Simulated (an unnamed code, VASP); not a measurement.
# Al2O3 (amorphous Al2O3): VASP beside the unnamed code, part 2 of 2

Wanted: the spread between two codes on one cell, functional and k mesh. Of the first pair: The structure shown is the start of the unnamed-code relaxation below; VASP solves that cell, so the two are compared at the walk's first step.

VASP 6.6.1 and the unnamed code.

So far. Step 3 (VASP: single point, PBE, start cell, pair 1): The run ends at a pressure of 0.32 GPa, with forces up to 0.22 eV/Å.

## (4) Comparison

Known differences besides the potentials themselves: the cutoff is 420 eV in the unnamed code and 520 eV in VASP (PREC = Accurate, projectors in real space). Total energies have different zeros and are not compared.

Forces on 9 of the 155 atoms, those with the largest forces and the largest differences (eV/Å; atoms numbered as in POSCAR):

| atom | unnamed code x, y, z | VASP x, y, z |
| --- | --- | --- |
| Al2 | 0.054, -0.014, 0.019 | 0.014, -0.025, 0.028 |
| Al9 | -0.066, -0.041, 0.056 | -0.066, -0.035, 0.079 |
| Al12 | -0.073, -0.031, 0.067 | -0.100, -0.022, 0.065 |
| Al14 | -0.072, 0.043, -0.053 | -0.078, 0.057, -0.055 |
| Al23 | -0.019, -0.196, -0.049 | -0.011, -0.217, -0.055 |
| Al28 | 0.093, -0.054, 0.014 | 0.108, -0.063, 0.018 |
| Al45 | 0.056, -0.030, 0.052 | 0.087, -0.044, 0.047 |
| Al49 | 0.038, 0.040, -0.008 | 0.047, 0.067, 0.004 |
| O133 | -0.065, 0.086, 0.020 | -0.078, 0.086, 0.022 |

The forces differ by 8.3 meV/Å r.m.s., which is 22.3 % of the r.m.s. force of 0.037 eV/Å (both taken over all components). Moments aren't recorded for both runs of this pair, so they may hold unlike magnetic states. The cell carries a charge of -1 e against a uniform background, so its pressure also hangs on how the neutralising background is counted, and in a defect's cell a gap may be the spacing between its levels.

## (5) the unnamed code: relaxation, PBE

This run makes the geometry at which the two programs are then compared.

The structure compared here is the end of the unnamed-code relaxation.

This is the run of step 2 again, met here at its other cell.

## (6) VASP: single point, PBE, relaxed atoms in a fixed cell, pair 2

The same cell, functional, mesh and smearing now go to VASP, with its own data sets.

Contents of INCAR:

```
SYSTEM = Al2O3
PREC = Accurate
ENCUT = 520
EDIFF = 1E-06
NELM = 200
ISMEAR = -1
SIGMA = 0.01
LREAL = Auto
ALGO = Normal
GGA = PE
NELECT = 745
NBANDS = 481
ISPIN = 2
MAGMOM = 0 0 0 0 0 0 0 0 0 0 0 0 0 0 0 0 0 0 0 0 0 0 0 0 0 0 0 0 0 0 0 0 0 0 0 0 0 0 0 0 0 0 0 0 0 0 0 0 0 0 0 0 0 0 0 0 0 0 0 0 0 0 0 0 0 0 0 0 0 0 0 0 0 0 0 0 0 0 0 0 0 0 0 0 0 0 0 0 0 0 0 0 0 0 0 0 0 0 0 0 0 0 0 0 0 0 0 0 0 0 0 0 0 0 0 0 0 0 0 0 0 0 0 0 0 0 0 0 0 0 0 0 0 0 0 0 0 0 0 0 0 0 0 0 0 0 0 0 0 0 0 0 0 0 0
LORBIT = 11
LWAVE = .FALSE.
LCHARG = .FALSE.
ISIF = 2
LASPH = .TRUE.
GGA_COMPAT = .FALSE.
```

Contents of POSCAR:

```
Al2O3
1.0
   12.2588000000      0.0000000000      0.0000000000
    0.0000000000     12.2588000000      0.0000000000
    0.0000000000      0.0000000000     12.2588000000
Al O
62 93
Direct
    0.9288300000      0.9978000000      0.3699700000
    0.4026500000      0.7806000000      0.8987800000
    0.0214900000      0.5292600000      0.2424300000
    0.8722200000      0.3506300000      0.6493500000
    0.2376300000      0.6286200000      0.0195800000
    0.0626300000      0.3246700000      0.3872000000
    0.9404500000      0.1901700000      0.1795500000
    0.8841300000      0.8271700000      0.5779100000
    0.7326900000      0.6017200000      0.9686400000
    0.8417400000      0.5996400000      0.7704100000
    0.5121700000      0.0600900000      0.7124400000
    0.9875500000      0.5837000000      0.9887800000
    0.8115100000      0.6073900000      0.2053500000
    0.0856600000      0.2407500000      0.6434600000
    0.3665500000      0.5590500000      0.3782000000
    0.1401200000      0.0976100000      0.2218000000
    0.0710600000      0.4652300000      0.7827900000
    0.3248700000      0.2142000000      0.6609600000
    0.9016500000      0.0953600000      0.9350200000
    0.3000000000      0.9936800000      0.5695400000
    0.6403300000      0.4297100000      0.1709500000
    0.8750400000      0.5054600000      0.4545000000
    0.7892500000      0.0221600000      0.1763100000
    0.5158400000      0.3366000000      0.6538400000
    0.4092000000      0.7505200000      0.1989100000
    0.6785500000      0.2014100000      0.2428200000
    0.1334300000      0.8495500000      0.7023100000
    0.5286400000      0.9786000000      0.2017800000
    0.2417100000      0.3699500000      0.2108400000
    0.2648100000      0.6151900000      0.7781100000
[... 119 atom lines left out ...]
    0.2110900000      0.0458900000      0.1045100000
    0.4317700000      0.7904100000      0.7609200000
    0.4174200000      0.3586500000      0.8950000000
    0.8822800000      0.0738500000      0.0774200000
    0.8282000000      0.9549900000      0.6335300000
    0.6606400000      0.0758100000      0.7502900000
```

Contents of KPOINTS:

```
Automatic mesh
0
Gamma
1 1 1
0 0 0
```

PAW data sets: Al and O (PBE family, release 64).

Launch:

```bash
> export OMP_NUM_THREADS=3
> mpirun -np 1 vasp_gam
```

Numbers of over 12 decimals in the logs are rounded to 6 here.

Output:

```text
[... set-up lines as in an earlier step ...]
 entering main loop
       N       E                     dE             d eps       ncg     rms          rms(c)
DAV:   1     0.639641119138E+04    0.63964E+04   -0.43188E+05  1956   0.151E+03
DAV:   2    -0.703974954796E+03   -0.71004E+04   -0.68612E+04  2366   0.359E+02
DAV:   3    -0.128851547141E+04   -0.58454E+03   -0.58020E+03  2288   0.109E+02
DAV:   4    -0.130028617636E+04   -0.11771E+02   -0.11719E+02  2296   0.169E+01
DAV:   5    -0.130053100893E+04   -0.24483E+00   -0.24442E+00  2288   0.236E+00BRMIX: very serious problems
 the old and the new charge density differ
 old charge density:   744.00000 new  745.00000
    0.765E+01
DAV:   6    -0.113402937641E+04    0.16650E+03   -0.72253E+02  2168   0.368E+01    0.274E+01
DAV:   7    -0.113343941165E+04    0.58996E+00   -0.16787E+01  2256   0.636E+00    0.148E+01
DAV:   8    -0.113280717964E+04    0.63223E+00   -0.23667E+00  2280   0.346E+00    0.502E+00
DAV:   9    -0.113286127173E+04   -0.54092E-01   -0.63441E-01  2312   0.180E+00    0.133E+00
[...]
DAV:  18    -0.113292517617E+04   -0.22612E-05   -0.16300E-05  2072   0.737E-03    0.804E-03
DAV:  19    -0.113292518002E+04   -0.38460E-05   -0.87202E-06  2024   0.603E-03    0.415E-03
DAV:  20    -0.113292518086E+04   -0.83939E-06   -0.17708E-06  1528   0.364E-03
   1 F= -.11329252E+04 E0= -.11329182E+04  d E =-.138629E-01  mag=     0.0018
```

Parts of OUTCAR (step 6):

```text
 magnetization (x)
# of ion       s       p       d       tot
------------------------------------------
    1        0.000   0.000   0.000   0.000
    2        0.000   0.000   0.000   0.000
    3        0.000   0.000   0.000   0.000
    4        0.000   0.000   0.000   0.000
    5        0.000   0.000   0.000   0.000
    6        0.000   0.000   0.000   0.000
    7        0.000   0.000   0.000   0.000
    8        0.000   0.000   0.000   0.000
    9        0.000   0.000   0.000   0.000
   10        0.000   0.000   0.000   0.000
   11        0.000   0.000   0.000   0.000
   12        0.000   0.000   0.000   0.000
   13        0.000   0.000   0.000   0.000
[...]
--------------------------------------------------
tot          0.001  -0.000   0.000   0.001

[... 1 part as in an earlier step ...]
```

The run ends at a pressure of 0.26 GPa, with forces up to 0.052 eV/Å.

## (7) Side by side

The largest component of a force difference here is 41 meV/Å. The cell carries a charge of -1 e against a uniform background, so its pressure also hangs on how the neutralising background is counted, and in a defect's cell a gap may be the spacing between its levels.

## (8) Results

| Item | Value |
| --- | --- |
| r.m.s. force difference (single point, PBE, start cell, pair 1) | 8.3 meV/Å |
| r.m.s. force difference (single point, PBE, relaxed atoms in a fixed cell, pair 2) | 8.2 meV/Å |

**Reading.** The r.m.s. force difference is 8.3 meV/Å (single point, PBE, start cell, pair 1), within the 12 meV/Å picked in this series as the mark of a large difference. Such differences can come from data sets, numerical settings and the points named under the comparisons, not from the functional's error against experiment.

[Lines on the potential files, build, host, timing and source positions are cut from VASP's logs without a mark.]

[Logs are printed without paths, hosts, clocks, repeated set-up lines and the standing remarks that a program may print on its own settings, such as how far it seeks lower states.]

[Hosts, paths, dates, database ids (printed as entryN), source tags and the programs' standing remarks are cut or masked in the printed files.]

[VASP runs that did not converge can be left out without a line of their own.]
